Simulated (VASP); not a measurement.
# Sr3V2O8 with rev-vdW-DF2 + U: from relaxation to properties, part 4 of 6

Aim: relax Sr3V2O8 with rev-vdW-DF2 + U, compute its properties on that cell and hold them against experiment. Left out of this account: 2 further runs (self-consistent run: a volume scan without its fit). The start is a cell from a database of measured crystal structures.

VASP 6.6.1; rev-vdW-DF2, DFT+U (V d 3 eV), spin-polarised from a ferromagnetic start; plane waves and PAW (Sr_sv, V_sv, O).

So far, gap on the k-mesh (eV): step 2 (full relaxation (rev-vdW-DF2 + U)) 3.75. The relaxed cell has a = 5.631, c = 20.206 Å (conventional setting).

## 4. Bands along the symmetry lines (rev-vdW-DF2 + U)

Levels along the symmetry lines show where the bands peak and cross; KPOINTS_OPT computes them in the converged potential.

INCAR reads:

```
SYSTEM = Sr3V2O8
PREC = Accurate
ENCUT = 520
EDIFF = 1E-06
NELM = 100
ISMEAR = 0
SIGMA = 0.05
LREAL = .FALSE.
ALGO = Normal
GGA = MK
AGGAC = 0
LUSE_VDW = .TRUE.
PARAM1 = 0.1234
PARAM2 = 0.711357
ZAB_VDW = -1.8867
LASPH = .TRUE.
NBANDS = 91
ISPIN = 2
MAGMOM = 0 0 0 2 2 0 0 0 0 0 0 0 0
LDAU = .TRUE.
LDAUTYPE = 2
LDAUL = -1 2 -1
LDAUU = 0 3 0
LDAUJ = 0 0 0
LDAUPRINT = 1
LMAXMIX = 4
LORBIT = 11
LWAVE = .FALSE.
LCHARG = .FALSE.
KPAR = 8
```

POSCAR reads:

```
Sr3V2O8
1.0
    2.8153953510      4.8764077914      0.0000000000
   -2.8153953510      4.8764077914      0.0000000000
    0.0000000000     -3.2509385276      6.7352845744
Sr V O
3 2 8
Direct
    0.0000000000      0.0000000000      0.0000000000
    0.7982961710      0.7982961710      0.3948885130
    0.2017038290      0.2017038290      0.6051114870
    0.5940169431      0.5940169431      0.7820508292
    0.4059830569      0.4059830569      0.2179491708
    0.6789399833      0.6789399833      0.0368199500
    0.3210600167      0.3210600167      0.9631800500
    0.7321899012      0.2303519877      0.6947317901
    0.7321899012      0.7321899012      0.6947317901
    0.2303519877      0.7321899012      0.6947317901
    0.2678100988      0.7696480123      0.3052682099
    0.7696480123      0.2678100988      0.3052682099
    0.2678100988      0.2678100988      0.3052682099
```

KPOINTS reads:

```
Automatic mesh
0
Gamma
4 4 4
0 0 0
```

KPOINTS_OPT reads:

```
Line mode
12
Line-mode
Reciprocal
  0.00000000   0.00000000   0.00000000 GAMMA
  0.00000000   0.50000000   0.00000000 L

  0.00000000   0.50000000   0.00000000 L
 -0.41099100   0.29450450   0.20549550 B1

 -0.29450450   0.29450450   0.50000000 B
  0.00000000   0.00000000   0.50000000 Z

  0.00000000   0.00000000   0.50000000 Z
  0.00000000   0.00000000   0.00000000 GAMMA

  0.00000000   0.00000000   0.00000000 GAMMA
 -0.35274775   0.35274775   0.00000000 X

 -0.35274775   0.29450450   0.35274775 Q
 -0.50000000   0.00000000   0.50000000 F

 -0.50000000   0.00000000   0.50000000 F
 -0.44175675   0.00000000   0.64725225 P1

 -0.44175675   0.00000000   0.64725225 P1
  0.00000000   0.00000000   0.50000000 Z

  0.00000000   0.50000000   0.00000000 L
  0.00000000   0.44175675   0.35274775 P
```

Potentials, in the order of the species: Sr_sv, V_sv and O (PBE family, release 64).

Started as:

```console
$ mpirun -np 8 vasp_std
```

The log of the run:

```text
[banner, memory and clock lines left out]
running    8 mpi-ranks, on    1 nodes
 distrk:  each k-point on    1 cores,    8 groups
 distr:  one band on    1 cores,    1 groups

 POSCAR found type information on POSCAR SrV O
 POSCAR found :  3 types and      13 ions
 [... a notice as in an earlier step ...]

 [... a notice as in an earlier step ...]

 [... a notice as in an earlier step ...]

 LDA part: xc-table for (Slater+PW92), standard interpolation
 POSCAR, INCAR and KPOINTS ok, starting setup
 FFT: planning ... GRIDC
 FFT: planning ... GRID_SOFT
 FFT: planning ... GRID
 WAVECAR not read
 entering main loop
       N       E                     dE             d eps       ncg     rms          rms(c)
DAV:   1     0.987780496195E+03    0.98778E+03   -0.54489E+04  4748   0.115E+03
DAV:   2    -0.252655594671E+02   -0.10130E+04   -0.95982E+03  5082   0.342E+02
DAV:   3    -0.979288942278E+02   -0.72663E+02   -0.71650E+02  5874   0.971E+01
DAV:   4    -0.998018364597E+02   -0.18729E+01   -0.18553E+01  6936   0.130E+01
DAV:   5    -0.998471444463E+02   -0.45308E-01   -0.45299E-01  5968   0.184E+00    0.748E+01
DAV:   6    -0.831866668230E+02    0.16660E+02   -0.87842E+01  5767   0.609E+01    0.432E+01
DAV:   7    -0.784600294155E+02    0.47266E+01   -0.77277E+01  5343   0.610E+01    0.399E+01
DAV:   8    -0.736644507097E+02    0.47956E+01   -0.87357E+00  5270   0.136E+01    0.177E+01
DAV:   9    -0.722459854394E+02    0.14185E+01   -0.16518E+00  5844   0.106E+01    0.491E+00
DAV:  10    -0.722405322109E+02    0.54532E-02   -0.42425E-01  5193   0.285E+00    0.201E+00
DAV:  11    -0.722284283873E+02    0.12104E-01   -0.51143E-02  5421   0.813E-01    0.668E-01
DAV:  12    -0.722291621750E+02   -0.73379E-03   -0.39430E-03  5682   0.380E-01    0.316E-01
DAV:  13    -0.722298515211E+02   -0.68935E-03   -0.16495E-03  5554   0.180E-01    0.182E-01
DAV:  14    -0.722299566329E+02   -0.10511E-03   -0.12203E-04  5813   0.406E-02    0.917E-02
DAV:  15    -0.722299625496E+02   -0.59167E-05   -0.28666E-05  5610   0.323E-02    0.376E-02
DAV:  16    -0.722299651233E+02   -0.25737E-05   -0.29005E-05  5216   0.197E-02    0.155E-02
DAV:  17    -0.722299638264E+02    0.12969E-05   -0.39182E-06  5061   0.107E-02    0.975E-03
DAV:  18    -0.722299632314E+02    0.59506E-06   -0.42722E-07  3056   0.466E-03
   1 F= -.72229963E+02 E0= -.72229963E+02  d E =-.942172E-20  mag=    -0.0001
 Start KPOINTS_OPT (optional k-point list driver)
k-point batch [1-13\108]
       N       E                     dE             ncg
DAV:   1    -0.367470040536E+04   -0.19568E+05     4772
DAV:   2    -0.164547463707E+05   -0.12780E+05     5223
DAV:   3    -0.173584891913E+05   -0.90374E+03     5994
DAV:   4    -0.173803068575E+05   -0.21818E+02     6912
DAV:   5    -0.173806112361E+05   -0.30438E+00     5880
DAV:   6    -0.173806149532E+05   -0.37171E-02     6670
DAV:   7    -0.173806150061E+05   -0.52860E-04     5840
DAV:   8    -0.173806150081E+05   -0.20519E-05     4448
DAV:   9    -0.173806150083E+05   -0.18352E-06     3560
[...]
k-point batch [105-108\108]
       N       E                     dE             ncg
DAV:   1     0.187790898357E+05   -0.10479E+05     1472
DAV:   2     0.148362332294E+05   -0.39429E+04     1600
DAV:   3     0.145565514103E+05   -0.27968E+03     1840
DAV:   4     0.145496208787E+05   -0.69305E+01     2120
DAV:   5     0.145495069836E+05   -0.11390E+00     1752
DAV:   6     0.145495050594E+05   -0.19243E-02     2064
DAV:   7     0.145495050215E+05   -0.37896E-04     1752
DAV:   8     0.145495050196E+05   -0.18436E-05     1344
DAV:   9     0.145495050195E+05   -0.12563E-06     1072
```

The job ended after 13 min (8 MPI ranks of Intel Xeon Platinum 8488C (Sapphire Rapids), shared host; peak memory 8.6 GiB; 1.6 h of CPU time).

Parts of OUTCAR (step 4):

```text
The static configuration has the point symmetry D_3d.

 Found     13 irreducible k-points:

   k-points           NKPTS =     13   k-points in BZ     NKDIM =     13   number of bands    NBANDS=     91

   NELECT =     104.0000    total number of electrons

atom =   4  type =  2  l = 2

 onsite density matrix

spin component  1

  0.3278  0.0000 -0.0000  0.0761 -0.0000
  0.0000  0.2905  0.0000 -0.0000  0.0761
 -0.0000  0.0000  0.3858  0.0000  0.0000
  0.0761 -0.0000  0.0000  0.2905  0.0000
 -0.0000  0.0761  0.0000  0.0000  0.3278

spin component  2

 occupancies and eigenvectors

  o =  0.2308  v =  0.0000  0.0000  0.0000  0.0000  0.0000 -0.6173  0.0000 -0.0000  0.7867 -0.0000      0.0000  0.0000  0.0000  0.0000  0.0000  0.0000  0.0000  0.0000  0.0000  0.0000
  o =  0.2308  v =  0.0000  0.0000  0.0000  0.0000  0.0000  0.0000  0.7867  0.0000  0.0000 -0.6173      0.0000  0.0000  0.0000  0.0000  0.0000  0.0000  0.0000  0.0000  0.0000  0.0000
  o =  0.2308  v = -0.6173  0.0000 -0.0000  0.7867 -0.0000  0.0000  0.0000  0.0000  0.0000  0.0000      0.0000  0.0000  0.0000  0.0000  0.0000  0.0000  0.0000  0.0000  0.0000  0.0000
  o =  0.2308  v =  0.0000  0.7867  0.0000  0.0000 -0.6173  0.0000  0.0000  0.0000  0.0000  0.0000      0.0000  0.0000  0.0000  0.0000  0.0000  0.0000  0.0000  0.0000  0.0000  0.0000
  o =  0.3858  v =  0.0000  0.0000  0.0000  0.0000  0.0000  0.0000  0.0000 -1.0000  0.0000  0.0000      0.0000  0.0000  0.0000  0.0000  0.0000  0.0000  0.0000  0.0000  0.0000  0.0000
  o =  0.3858  v =  0.0000  0.0000 -1.0000  0.0000  0.0000  0.0000  0.0000  0.0000  0.0000  0.0000      0.0000  0.0000  0.0000  0.0000  0.0000  0.0000  0.0000  0.0000  0.0000  0.0000
  o =  0.3874  v =  0.0000  0.0000  0.0000  0.0000  0.0000 -0.7867  0.0000  0.0000 -0.6173  0.0000      0.0000  0.0000  0.0000  0.0000  0.0000  0.0000  0.0000  0.0000  0.0000  0.0000
  o =  0.3874  v =  0.0000  0.0000  0.0000  0.0000  0.0000  0.0000  0.6173  0.0000  0.0000  0.7867      0.0000  0.0000  0.0000  0.0000  0.0000  0.0000  0.0000  0.0000  0.0000  0.0000
  o =  0.3874  v = -0.7867  0.0000  0.0000 -0.6173  0.0000  0.0000  0.0000  0.0000  0.0000  0.0000      0.0000  0.0000  0.0000  0.0000  0.0000  0.0000  0.0000  0.0000  0.0000  0.0000
  o =  0.3874  v =  0.0000  0.6173  0.0000  0.0000  0.7867  0.0000  0.0000  0.0000  0.0000  0.0000      0.0000  0.0000  0.0000  0.0000  0.0000  0.0000  0.0000  0.0000  0.0000  0.0000

atom =   5  type =  2  l = 2

 onsite density matrix

spin component  1

  0.3278  0.0000  0.0000  0.0761 -0.0000
  0.0000  0.2905  0.0000 -0.0000  0.0761
  0.0000  0.0000  0.3858  0.0000  0.0000
  0.0761 -0.0000  0.0000  0.2905  0.0000
 -0.0000  0.0761  0.0000  0.0000  0.3278

spin component  2

 occupancies and eigenvectors

  o =  0.2308  v =  0.0000  0.0000  0.0000  0.0000  0.0000 -0.6173  0.0000  0.0000  0.7867 -0.0000      0.0000  0.0000  0.0000  0.0000  0.0000  0.0000  0.0000  0.0000  0.0000  0.0000
  o =  0.2308  v =  0.0000  0.0000  0.0000  0.0000  0.0000  0.0000 -0.7867 -0.0000  0.0000  0.6173      0.0000  0.0000  0.0000  0.0000  0.0000  0.0000  0.0000  0.0000  0.0000  0.0000
  o =  0.2308  v = -0.6173  0.0000  0.0000  0.7867 -0.0000  0.0000  0.0000  0.0000  0.0000  0.0000      0.0000  0.0000  0.0000  0.0000  0.0000  0.0000  0.0000  0.0000  0.0000  0.0000
  o =  0.2308  v =  0.0000 -0.7867 -0.0000  0.0000  0.6173  0.0000  0.0000  0.0000  0.0000  0.0000      0.0000  0.0000  0.0000  0.0000  0.0000  0.0000  0.0000  0.0000  0.0000  0.0000
  o =  0.3858  v =  0.0000  0.0000  0.0000  0.0000  0.0000  0.0000  0.0000 -1.0000  0.0000  0.0000      0.0000  0.0000  0.0000  0.0000  0.0000  0.0000  0.0000  0.0000  0.0000  0.0000
  o =  0.3858  v =  0.0000  0.0000 -1.0000  0.0000  0.0000  0.0000  0.0000  0.0000  0.0000  0.0000      0.0000  0.0000  0.0000  0.0000  0.0000  0.0000  0.0000  0.0000  0.0000  0.0000
  o =  0.3874  v =  0.0000  0.0000  0.0000  0.0000  0.0000 -0.7867  0.0000 -0.0000 -0.6173  0.0000      0.0000  0.0000  0.0000  0.0000  0.0000  0.0000  0.0000  0.0000  0.0000  0.0000
  o =  0.3874  v =  0.0000  0.0000  0.0000  0.0000  0.0000  0.0000  0.6173  0.0000  0.0000  0.7867      0.0000  0.0000  0.0000  0.0000  0.0000  0.0000  0.0000  0.0000  0.0000  0.0000
  o =  0.3874  v = -0.7867  0.0000 -0.0000 -0.6173  0.0000  0.0000  0.0000  0.0000  0.0000  0.0000      0.0000  0.0000  0.0000  0.0000  0.0000  0.0000  0.0000  0.0000  0.0000  0.0000
  o =  0.3874  v =  0.0000  0.6173  0.0000  0.0000  0.7867  0.0000  0.0000  0.0000  0.0000  0.0000      0.0000  0.0000  0.0000  0.0000  0.0000  0.0000  0.0000  0.0000  0.0000  0.0000

 E-fermi :   1.8030

 spin component 1
 k-point     1 :       0.0000    0.0000    0.0000
  band No.  band energies     occupation
    ...
     48       1.0337      1.00000
     49       1.1580      1.00000
     50       1.1580      1.00000
     51       1.2301      1.00000
     52       1.4899      1.00000
     53       5.4887      0.00000
     54       5.4887      0.00000
     55       5.5252      0.00000
     56       5.5252      0.00000
     57       6.3445      0.00000
    ...

 k-point     2 :       0.2500    0.0000    0.0000
  band No.  band energies     occupation
    ...
     48       1.0239      1.00000
     49       1.1055      1.00000
     50       1.1326      1.00000
     51       1.1953      1.00000
     52       1.2652      1.00000
     53       5.3907      0.00000
     54       5.5436      0.00000
     55       5.6218      0.00000
     56       5.6794      0.00000
     57       6.4461      0.00000
    ...

 k-point     3 :       0.5000    0.0000    0.0000
  band No.  band energies     occupation
    ...
     48       0.8546      1.00000
     49       0.9711      1.00000
     50       1.0872      1.00000
     51       1.1983      1.00000
     52       1.2659      1.00000
     53       5.2420      0.00000
     54       5.6497      0.00000
     55       5.7277      0.00000
     56       5.8379      0.00000
     57       6.2060      0.00000
    ...

 k-point     4 :       0.2500    0.2500    0.0000
  band No.  band energies     occupation
    ...
     48       0.9486      1.00000
     49       1.0691      1.00000
     50       1.2015      1.00000
     51       1.2148      1.00000
     52       1.3425      1.00000
     53       5.4686      0.00000
     54       5.5390      0.00000
     55       5.5693      0.00000
     56       5.6508      0.00000
     57       6.3655      0.00000
    ...

Total vdW correction in eV:     17.8635147

  Total        0.0132713      0.0132713      0.0281432      0.0000000      0.0000000      0.0000000
  in kB        0.1149738      0.1149738      0.2438137      0.0000000      0.0000000      0.0000000
  external PRESSURE =       0.1579204 kB  Pullay stress =       0.0000000 kB

 POSITION                                       TOTAL-FORCE (eV/Angst)
 -----------------------------------------------------------------------------------
      0.00000      0.00000      0.00000        -0.000000      0.000000     -0.000000
      0.00000      6.50188      2.65969        -0.000000     -0.000000     -0.002333
      0.00000      0.00000      4.07560        -0.000000      0.000000      0.002333
      0.00000      3.25094      5.26733        -0.000000     -0.000000     -0.003676
      0.00000      3.25094      1.46795        -0.000000      0.000000      0.003676
      0.00000      6.50188      0.24799        -0.000000      0.000000      0.004418
      0.00000      0.00000      6.48729        -0.000000     -0.000000     -0.004418
      1.41287      2.43522      4.67922         0.006780     -0.003914     -0.003023
      0.00000      4.88238      4.67922        -0.000000      0.007829     -0.003023
     -1.41287      2.43522      4.67922        -0.006780     -0.003914     -0.003023
     -1.41287      4.06666      2.05607        -0.006780      0.003914      0.003023
      1.41287      4.06666      2.05607         0.006780      0.003914      0.003023
      0.00000      1.61949      2.05607        -0.000000     -0.007829      0.003023
 -----------------------------------------------------------------------------------
    total drift:                                0.000000      0.000000     -0.000000

  FREE ENERGIE OF THE ION-ELECTRON SYSTEM (eV)
  ---------------------------------------------------
  free  energy   TOTEN  =       -72.2299632314 eV

  energy  without entropy=      -72.2299632314  energy(sigma->0) =      -72.22996323

Total vdW correction in eV:     17.8635954

 magnetization (x)
# of ion       s       p       d       tot
------------------------------------------
    1        0.000  -0.000  -0.000  -0.000
    2        0.000  -0.000  -0.000  -0.000
    3        0.000  -0.000  -0.000  -0.000
    4        0.000  -0.000   0.000   0.000
    5        0.000  -0.000   0.000   0.000
    6        0.000   0.000   0.000   0.000
    7        0.000   0.000   0.000   0.000
    8        0.000   0.000   0.000   0.000
    9        0.000   0.000   0.000   0.000
   10        0.000   0.000   0.000   0.000
   11        0.000   0.000   0.000   0.000
   12        0.000   0.000   0.000   0.000
   13        0.000   0.000   0.000   0.000
--------------------------------------------------
tot          0.000   0.000   0.000   0.000

[... 8 parts as in an earlier step ...]

[... 5 further parts left out ...]
```

The cell is typed on its shortest vectors, so the axes of tensors and the coordinates of k-points follow the printed cell and not the standard setting.

Numbers from this step:

| Item | Value |
| --- | --- |
| bands | 91 |
| Fermi energy | 1.803 eV |
| pressure | 0.01579 GPa |
| least gap on mesh and path | 3.752 eV |
| least direct gap on mesh and path | 3.917 eV |
| least direct gap at k | 0, 0.4629, 0.2245 |

Both spin channels agree. The electronic bands at the labelled points (eV, zero at the valence-band top; v1 is the highest filled band, c1 the lowest empty one):

| point | v4 | v3 | v2 | v1 | c1 | c2 | c3 | c4 |
| --- | --- | --- | --- | --- | --- | --- | --- | --- |
| Γ | -0.33 | -0.33 | -0.26 | 0.00 | 4.00 | 4.00 | 4.04 | 4.04 |
| 0.45 of the way | -0.39 | -0.36 | -0.29 | -0.20 | 3.92 | 4.04 | 4.12 | 4.17 |
| L | -0.52 | -0.40 | -0.29 | -0.22 | 3.75 | 4.16 | 4.24 | 4.35 |
| 0.55 of the way | -0.47 | -0.45 | -0.34 | -0.25 | 3.86 | 4.08 | 4.24 | 4.26 |
| B1 | -0.47 | -0.40 | -0.26 | -0.25 | 3.98 | 4.02 | 4.13 | 4.24 |
| jump to B | -0.47 | -0.40 | -0.26 | -0.25 | 3.98 | 4.02 | 4.13 | 4.24 |
| 0.45 of the way | -0.41 | -0.35 | -0.12 | -0.10 | 3.95 | 4.00 | 4.13 | 4.15 |
| Z | -0.25 | -0.01 | 0.00 | 0.00 | 3.96 | 3.96 | 4.06 | 4.06 |
| 0.55 of the way | -0.26 | -0.15 | -0.15 | -0.01 | 3.99 | 3.99 | 4.04 | 4.04 |
| Γ | -0.33 | -0.33 | -0.26 | 0.00 | 4.00 | 4.00 | 4.04 | 4.04 |
| 0.45 of the way | -0.41 | -0.36 | -0.34 | -0.26 | 3.93 | 4.05 | 4.13 | 4.20 |
| X | -0.45 | -0.42 | -0.37 | -0.20 | 3.98 | 4.01 | 4.16 | 4.24 |
| jump to Q | -0.45 | -0.42 | -0.37 | -0.20 | 3.98 | 4.01 | 4.16 | 4.24 |
| 0.45 of the way | -0.44 | -0.41 | -0.31 | -0.12 | 4.01 | 4.04 | 4.10 | 4.24 |
| F | -0.47 | -0.42 | -0.25 | -0.06 | 4.01 | 4.01 | 4.16 | 4.25 |
| 0.45 of the way | -0.48 | -0.41 | -0.26 | -0.06 | 3.96 | 4.05 | 4.16 | 4.25 |
| P1 | -0.52 | -0.40 | -0.29 | -0.06 | 3.89 | 4.09 | 4.18 | 4.25 |
| 0.45 of the way | -0.40 | -0.29 | -0.19 | -0.02 | 3.93 | 4.02 | 4.09 | 4.14 |
| Z | -0.25 | -0.01 | 0.00 | 0.00 | 3.96 | 3.96 | 4.06 | 4.06 |
| jump to L | -0.52 | -0.40 | -0.29 | -0.22 | 3.75 | 4.16 | 4.24 | 4.35 |
| 0.45 of the way | -0.53 | -0.39 | -0.32 | -0.14 | 3.78 | 4.14 | 4.23 | 4.31 |
| P | -0.52 | -0.40 | -0.29 | -0.06 | 3.89 | 4.09 | 4.18 | 4.25 |

Of the projections kept (Sr, V, O), the largest for each band there; the rest of the weight can lie on other orbitals:

| point | v4 | v3 | v2 | v1 | c1 | c2 | c3 | c4 |
| --- | --- | --- | --- | --- | --- | --- | --- | --- |
| Γ | O 0.97 | O 0.97 | O 1.00 | O 1.00 | V 0.76 | V 0.76 | V 0.82 | V 0.82 |
| L | O 0.94 | O 0.96 | O 0.95 | O 0.98 | V 0.84 | V 0.77 | V 0.80 | V 0.75 |
| B1 | O 0.93 | O 0.94 | O 0.96 | O 0.97 | V 0.82 | V 0.80 | V 0.80 | V 0.77 |
| B | O 0.93 | O 0.94 | O 0.97 | O 0.97 | V 0.82 | V 0.80 | V 0.80 | V 0.77 |
| Z | O 1.00 | O 1.00 | O 0.99 | O 0.99 | V 0.80 | V 0.80 | V 0.81 | V 0.81 |
| Γ | O 0.97 | O 0.97 | O 1.00 | O 1.00 | V 0.76 | V 0.76 | V 0.82 | V 0.82 |

The path finds the gap of the mesh within 0.02 eV, so the mesh comes close to both band edges.

[end of part 4 of 6]

[Lines on the potential files, build, host, timing and source positions are cut from VASP's logs without a mark.]

[Logs are printed without paths, hosts, clocks, repeated set-up lines and the standing remarks that a program may print on its own settings, such as how far it seeks lower states.]

[Hosts, paths, dates, database ids (printed as entryN), source tags and the programs' standing remarks are cut or masked in the printed files.]

[A measured line is paired with the nearest computed mode of its activity, which favours agreement.]

[In band tables of VASP the shares of atoms and orbitals are scaled to a sum of 1 inside the atoms' spheres.]
